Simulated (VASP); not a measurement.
VASP runs on Er (hcp) share one base input (PBE GGA, plane waves, VASP's PBE PAW potentials (set 64)) and change the settings named in each case.

**INCAR**
```
SYSTEM = Er
PREC = Accurate
ENCUT = 400
EDIFF = 1E-6
NELM = 100
ALGO = Normal
LREAL = .FALSE.
LASPH = .TRUE.
ISMEAR = 1
SIGMA = 0.1
GGA = PE
LMAXMIX = 6
LWAVE = .FALSE.
LCHARG = .FALSE.
ISIF = 2
```

KPOINTS:
```
Automatic mesh
0
Gamma
11 11 6
0 0 0
```

File POSCAR:
```
Er
1
    1.8131930000    -3.0636130000     0.0000000000
    1.8131930000     3.0636130000     0.0000000000
    0.0000000000     0.0000000000     5.4381770000
Er
2
Direct
  0.3333330000   0.6666670000   0.2500000000
  0.6941370000   0.3608030000   0.7500000000
```

POTCAR, in this order: Er_3 (PBE.64 set). Program: vasp_std.

```json
[
 {"change": "base run", "E(σ→0) (eV/atom)": "-4.4913", "pressure (GPa)": "0.89", "largest force (eV/Å)": "0.171", "−TS (eV)": "0.0021"},
 {"change": "ISMEAR = 0, SIGMA = 0.01", "E(σ→0) (eV/atom)": "-4.4911", "pressure (GPa)": "0.86", "largest force (eV/Å)": "0.174", "−TS (eV)": "-0.0001"},
 {"change": "SIGMA = 0.5", "E(σ→0) (eV/atom)": "-4.4878", "pressure (GPa)": "1.06", "largest force (eV/Å)": "0.153", "−TS (eV)": "-0.0423"},
 {"change": "SIGMA = 0.2", "E(σ→0) (eV/atom)": "___", "pressure (GPa)": "___", "largest force (eV/Å)": "___", "−TS (eV)": "___"},
 {"change": "ISMEAR = 2, SIGMA = 0.5", "E(σ→0) (eV/atom)": "-4.4871", "pressure (GPa)": "1.04", "largest force (eV/Å)": "0.150", "−TS (eV)": "-0.0199"},
 {"change": "ISMEAR = 2, SIGMA = 0.05", "E(σ→0) (eV/atom)": "-4.4911", "pressure (GPa)": "0.87", "largest force (eV/Å)": "0.174", "−TS (eV)": "-0.0003"},
 {"change": "ISMEAR = 0, SIGMA = 0.5", "E(σ→0) (eV/atom)": "-4.4949", "pressure (GPa)": "1.41", "largest force (eV/Å)": "0.152", "−TS (eV)": "-0.3595"},
 {"change": "ISMEAR = -5, SIGMA removed", "E(σ→0) (eV/atom)": "-4.4883", "pressure (GPa)": "1.07", "largest force (eV/Å)": "0.148", "−TS (eV)": "0.0000"},
 {"change": "ISMEAR = -4, SIGMA removed", "E(σ→0) (eV/atom)": "___", "pressure (GPa)": "___", "largest force (eV/Å)": "___", "−TS (eV)": "0.0000"}
]
```

Q: What belongs in the gaps?

A: 
- SIGMA = 0.2, E(σ→0) (eV/atom): -4.4903
- SIGMA = 0.2, pressure (GPa): 0.94
- SIGMA = 0.2, largest force (eV/Å): 0.157
- SIGMA = 0.2, −TS (eV): 0.0052
- ISMEAR = -4, SIGMA removed, E(σ→0) (eV/atom): -4.4658
- ISMEAR = -4, SIGMA removed, pressure (GPa): 1.22
- ISMEAR = -4, SIGMA removed, largest force (eV/Å): 0.151

The 4f electrons are frozen in the core of the lanthanide potential, so the 4f levels and their magnetism are missing.

Left out are runs that ran out of time, are held back, or changed the cell or the kind of run, fixed moments of cells without a moment, rows past the twelfth, gaps on odd meshes, pressures of charged cells and columns that move by less than the noise.

The compound is Er in the hcp structure. The cell was not relaxed at this level, it is distorted from the ideal structure.
